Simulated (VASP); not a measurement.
Consider the following.

```
Mn
1.0
   -1.37335     1.37335     1.37335
    1.37335    -1.37335     1.37335
    1.37335     1.37335    -1.37335
Mn
1
Direct
  0.00000   0.00000   0.00000
```
Starting moments (μB, in the order of the record's atoms Mn): -0.4.

Computed with PBEsol GGA, VASP's PBE PAW potentials (set 64) (plane waves; VASP 6.6.1). Run with 530 eV cut-off, 17×17×17 Γ-centred mesh, first-order Methfessel-Paxton smearing of 0.10 eV, potentials Mn_pv.

Finite-difference elastic constants of metals are sensitive to mesh and smearing; shear constants can be off by tens of GPa.

Problem. Give the elastic stiffness tensor with the ions relaxed (GPa, in the frame of the cell).

Solution. 
```
     xx   yy   zz   yz   xz   xy
--  ---  ---  ---  ---  ---  ---
xx  359  287  287  0.0  0.0  0.0
yy  287  359  287  0.0  0.0  0.0
zz  287  287  359  0.0  0.0  0.0
yz  0.0  0.0  0.0  152  0.0  0.0
xz  0.0  0.0  0.0  0.0  152  0.0
xy  0.0  0.0  0.0  0.0  0.0  152
```

Problem. Predict the Hill bulk modulus, Hill shear modulus, Young's modulus, Poisson's ratio.

Solution. 
```json
{
 "hill_bulk_modulus": "311 GPa",
 "hill_shear_modulus": "857 kbar",
 "Young's modulus": "236 GPa",
 "Poisson's ratio": "0.374"
}
```

The structure comes from a measured Mn entry (Im-3m) of the Crystallography Open Database, whose conditions weren't checked. It was relaxed first, which changed the volume by -29 %.
